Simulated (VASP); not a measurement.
# Zr3Sn (P1) in VASP: notebook, part 2 of 2

VASP 6.6.1. Earlier steps stand in the parts before.

**3. Single point, r2SCAN**

POSCAR

```
Zr3Sn
1.0
    5.5442404200      0.0014487400      0.0027168900
    0.0014487400      5.5407833700     -0.0005970600
    0.0027168900     -0.0005970600      5.5466661800
Sn Zr
2 6
Direct
    0.9766290000      0.9637220000      0.0263050000
    0.5104300000      0.4773420000      0.5292860000
    0.2693150000      0.0227740000      0.5033940000
    0.4880100000      0.7652730000      0.0046130000
    0.7439600000      0.0210700000      0.4332950000
    0.5121100000      0.2618010000      0.9927440000
    0.0084910000      0.4874310000      0.7393240000
    0.9833260000      0.5293750000      0.2369250000
```

INCAR.step1

```
PREC = Accurate ; ENCUT = 520
ISMEAR = 0 ; SIGMA = 0.0225
LREAL = False ; LASPH = True
NELM = 100 ; NBANDS = 60
GGA = PE ; ALGO = Normal
EDIFF = 1E-4 ; LWAVE = True
LCHARG = False
```

INCAR.step2

```
PREC = Accurate ; ENCUT = 520
EDIFF = 1E-6 ; ISMEAR = 0
SIGMA = 0.0225 ; LREAL = False
LASPH = True ; NELM = 100
ALGO = Normal ; ISIF = 2
LWAVE = False ; LCHARG = False
METAGGA = R2SCAN ; LMIXTAU = True
NBANDS = 60 ; ISTART = 1
```

KPOINTS

```
regular mesh
0
Gamma
  3 3 3
```

Potentials or basis: VASP PAW PBE potentials, release 64 (Sn_d, Zr_sv).

Run with:

```console
cat potpaw_PBE.64/Sn_d/POTCAR potpaw_PBE.64/Zr_sv/POTCAR > POTCAR
cp INCAR.step1 INCAR
mpirun -np 1 vasp_std > vasp.out
cp INCAR.step2 INCAR
mpirun -np 1 vasp_std > vasp.out
```

OUTCAR:

```text
PREC = Accurate
   ENCUT = 520
   EDIFF = 1E-6
   ISMEAR = 0
   LREAL = False
   LASPH = True
   NELM = 100
   ISIF = 2
   METAGGA = R2SCAN
   ISTART = 1

 ion  position               nearest neighbor table
   1  0.977  0.964  0.026-   5 2.62   8 2.68   4 2.93   4 3.04   6 3.06   7 3.09   3 3.12   7 3.31
                             3 3.34   8 3.34   6 3.40   5 3.55
   2  0.510  0.477  0.529-   6 2.83   3 2.86   5 2.89   7 3.00   7 3.02   4 3.08   8 3.10   6 3.21
                             3 3.31   4 3.32   5 3.32   8 3.36
   3  0.269  0.023  0.503-   5 2.66   2 2.86   5 2.94   1 3.12   7 3.23   2 3.31   6 3.31   1 3.34
                             4 3.34   4 3.35   6 3.40   8 3.49   8 3.55   7 3.55
   4  0.488  0.765  0.005-   6 2.76   6 2.79   1 2.93   1 3.04   2 3.08   5 3.11   8 3.30   2 3.32
                             3 3.34   8 3.35   3 3.35   7 3.41   7 3.58   5 3.75
   5  0.744  0.021  0.433-   1 2.62   3 2.66   2 2.89   3 2.94   6 3.07   4 3.11   8 3.22   8 3.30
                             2 3.32   7 3.42   1 3.55   6 3.61   7 3.71   4 3.75
   6  0.512  0.262  0.993-   4 2.76   4 2.79   2 2.83   1 3.06   5 3.07   2 3.21   8 3.30   3 3.31
                             7 3.33   7 3.37   1 3.40   3 3.40   8 3.55   5 3.61
   7  0.008  0.487  0.739-   8 2.77   8 2.80   2 3.00   2 3.02   1 3.09   3 3.23   1 3.31   6 3.33
                             6 3.37   4 3.41   5 3.42   3 3.55   4 3.58   5 3.71
   8  0.983  0.529  0.237-   1 2.68   7 2.77   7 2.80   2 3.10   5 3.22   6 3.30   5 3.30   4 3.30
                             1 3.34   4 3.35   2 3.36   3 3.49   3 3.55   6 3.55

  LATTYP: Found a triclinic cell.
 ALAT       =     5.5466668775
 B/A-ratio  =     1.4132115073
 C/A-ratio  =     1.7319289599
 COS(alpha) =     0.0000561546
 COS(beta)  =     0.5778322233
 COS(gamma) =     0.7069151288

  Lattice vectors:

 A1 = (  -0.0027168900,   0.0005970600,  -5.5466661800)
 A2 = (   5.5415235300,   0.0020458000,  -5.5439492900)
 A3 = (  -5.5484060500,  -5.5416350500,  -5.5487860100)

Analysis of symmetry for initial positions (statically):
=====================================================================
 Subroutine PRICEL returns:
 Original cell was already a primitive cell.

 Routine SETGRP: Setting up the symmetry group for a
 triclinic supercell.

 Subroutine GETGRP returns: Found  1 space group operations
 (whereof  1 operations were pure point group operations)
 out of a pool of  2 trial point group operations.

The static configuration has the point symmetry C_1 .

Analysis of symmetry for dynamics (positions and initial velocities):
=====================================================================
 Subroutine PRICEL returns:
 Original cell was already a primitive cell.

 Routine SETGRP: Setting up the symmetry group for a
 triclinic supercell.

 Subroutine GETGRP returns: Found  1 space group operations
 (whereof  1 operations were pure point group operations)
 out of a pool of  2 trial point group operations.

The dynamic configuration has the point symmetry C_1 .

 Subroutine INISYM returns: Found  1 space group operations
 (whereof  1 operations are pure point group operations),
 and found     1 'primitive' translations

----------------------------------------------------------------------------------------

                                     Primitive cell

  volume of cell :     170.3904

[... 72 lines left out ...]
   number of dos      NEDOS =    301   number of ions     NIONS =      8
   total plane-waves  NPLWV =  74088
   dimension x,y,z NGX =    42 NGY =   42 NGZ =   42
   dimension x,y,z NGXF=    84 NGYF=   84 NGZF=   84
   ions per type =               2   6
   NGX,Y,Z   is equivalent  to a cutoff of  12.59, 12.60, 12.59 a.u.
   NGXF,Y,Z  is equivalent  to a cutoff of  25.19, 25.20, 25.18 a.u.
 SYSTEM =  unknown system
   PREC   = accura    normal or accurate (medium, high low for compatibility)
   ISTART =      1    job   : 0-new  1-cont  2-samecut
   ICHARG =      0    charge: 1-file 2-atom 10-const
   ISPIN  =      1    spin polarized calculation?
   LNONCOLLINEAR =      F non collinear calculations
   LSORBIT =      F    spin-orbit coupling
   LASPH  =      T    aspherical Exc in radial PAW
   ENCUT  =  520.0 eV  38.22 Ry    6.18 a.u.  10.31 10.30 10.31*2*pi/ulx,y,z
   NELM   =    100;   NELMIN=  2; NELMDL=  0     # of ELM steps
   EDIFF  = 0.1E-05   stopping-criterion for ELM
   LREAL  =      F    real-space projection
   EDIFFG = 0.1E-04   stopping-criterion for IOM
   NSW    =      0    number of steps for IOM
   IBRION =     -1    ionic relax: 0-MD 1-quasi-New 2-CG
   NFREE  =      0    steps in history (QN), initial steepest desc. (CG)
   ISIF   =      2    stress and relaxation
   ISYM   =      2    0-nonsym 1-usesym 2-fastsym
   POTIM  = 0.5000    time-step for ionic-motion
   TEBEG  =    0.0;   TEEND  =   0.0 temperature during run
   PSTRESS=    0.0 pullay stress
   NELECT =     100.0000    total number of electrons
   NUPDOWN=      -1.0000    fix difference up-down
   EMIN   =  10.00;   EMAX   =-10.00  energy-range for DOS
   EFERMI =   0.00;   METHOD = LEGACY
   ISMEAR =     0;   SIGMA  =   0.02  broadening in eV -4-tet -1-fermi 0-gaus
   EFERMI_NEDOS =   21; number of points for ismear=-14 and -15
   IALGO  =     38    algorithm
   IMIX   =      4    mixing-type and parameters
     AMIX     =   0.40;   BMIX     =  1.00
     AMIX_MAG =   1.60;   BMIX_MAG =  1.00
  volume/ion in A,a.u.               =      21.30       143.73
  Fermi-wavevector in a.u.,A,eV,Ry     =   1.370650  2.590152 25.560999  1.878680
  Thomas-Fermi vector in A             =   2.496417
   LORBIT       =      0    0 simple, 1 ext, 2 COOP (PROOUT), +10 PAW based schemes
   METAGGA = R2SCAN    functional components
   LHFCALC =     F    Hartree Fock is set to
   AEXX    =    0.0000 exact exchange contribution
   IVDW    =     0    specifies the selected vdW correction
   LEPSILON=     F    determine dielectric tensor
   LRPA    =     F    only Hartree local field effects (RPA)
 non-spin polarized calculation
 Gauss-broadening in eV      SIGMA  =   0.02
  energy-cutoff  :      520.00
  volume of cell :      170.39
 maximum number of plane-waves:      4625
 NGX is ok and might be reduce to    42
   NGX = 21   NGY = 21   NGZ = 21

 number of electron     100.0000001 magnetization

 Free energy of the ion-electron system (eV)
  ---------------------------------------------------
  ext. energy  EPLUGINS =         0.00000000
  ---------------------------------------------------
  free energy    TOTEN  =      -187.11060619 eV

  energy without entropy =     -187.10688313  energy(sigma->0) =     -187.10874466

 E-fermi :  10.1184     XC(G=0): -12.4315

 val. band max:       10.1139576007   @ k =  -0.3333   0.3333   0.3333
 cond. band min:      10.1211906511   @ k =  -0.0000   0.3333  -0.0000
 fundamental gap:      0.0072330504
 Fermi energy:        10.1183629204

 k-point     1 :       0.0000    0.0000    0.0000
  band No.  band energies     occupation
      1     -40.1755      2.00000
      2     -40.0942      2.00000
      3     -40.0277      2.00000
      4     -39.8525      2.00000
      5     -39.7815      2.00000
      6     -39.7686      2.00000
[... 871 lines left out ...]
     59      12.8113      0.00000
     60      13.1220      0.00000

------------------------ aborting loop because EDIFF is reached ----------------------------------------

  FORCE on cell =-STRESS in cart. coord.  units (eV):
  Direction    XX          YY          ZZ          XY          YZ          ZX
  --------------------------------------------------------------------------------------
  -------------------------------------------------------------------------------------
  Total        9.1271592     12.5586286     13.2597541     -0.6011822     -1.2558214     -3.8651634
  in kB       85.8224864    118.0885212    124.6811900     -5.6529038    -11.8084625    -36.3440501
  external PRESSURE =     109.5307325 kB  Pullay stress =       0.0000000 kB

 VOLUME and BASIS-vectors are now :
 -----------------------------------------------------------------------------
  energy-cutoff  :      520.00
  volume of cell :      170.39
      direct lattice vectors                 reciprocal lattice vectors
     5.544240420  0.001448740  0.002716890     0.180367414 -0.000047170 -0.000088353
     0.001448740  5.540783370 -0.000597060    -0.000047170  0.180479909  0.000019451
     0.002716890 -0.000597060  5.546666180    -0.000088353  0.000019451  0.180288523

 POSITION                                       TOTAL-FORCE (eV/Angst)
 -----------------------------------------------------------------------------------
      5.41613      5.34117      0.14798         2.068963      2.526725     -3.799289
      2.83208      2.64527      2.93687        -0.325625      2.281941     -1.571944
      1.49455      0.12628      2.79288        -1.897549     -1.239342      0.525903
      2.70677      4.24092      0.02646        -0.300108     -0.492355     -0.227821
      4.12590      0.11756      2.40535         0.301782     -0.821483      3.410498
      2.84234      1.45073      5.50765        -0.500460      0.116184      0.711571
      0.04979      2.70032      4.10052         0.136173     -0.238064      0.157726
      5.45321      2.93444      1.31650         0.516824     -2.133606      0.793356
 -----------------------------------------------------------------------------------
    total drift:                                0.000443      0.001173     -0.001718

  FREE ENERGIE OF THE ION-ELECTRON SYSTEM (eV)
  ---------------------------------------------------
  free  energy   TOTEN  =      -187.1106061940 eV

  energy  without entropy=     -187.1068831286  energy(sigma->0) =     -187.10874466
```

Run time: 5.2 min. Hardware: 1 thread of Intel Xeon Platinum 8488C (Sapphire Rapids), shared host; peak memory 0.33 GiB.

What came out:

| Item | Value |
| --- | --- |
| Free energy | -187.1106 eV |
| Pressure | 11.0 GPa |
| Largest force | 5.010 eV/Å |
| Band gap on the k mesh | none (metal or under the smearing width) |

Forces on the atoms (eV/Å):
```
Sn   2.069  2.527 -3.799
Sn  -0.326  2.282 -1.572
Zr  -1.898 -1.239  0.526
Zr  -0.300 -0.492 -0.228
Zr   0.302 -0.821  3.410
Zr  -0.500  0.116  0.712
Zr   0.136 -0.238  0.158
Zr   0.517 -2.134  0.793
```

Levels at points of the mesh, in eV from the Fermi level:
```csv
k point,band 47,band 48,band 49,band 50,band 51,band 52,band 53,band 54
"(0.00, 0.00, 0.00)",-1.49,-1.33,-0.77,-0.19,-0.03,0.06,0.58,0.84
```

Caveat: the k mesh is coarse (spacing up to 0.38 Å⁻¹), so the values aren't converged; the PAW data sets were made with another functional, which shifts forces and pressure a little.
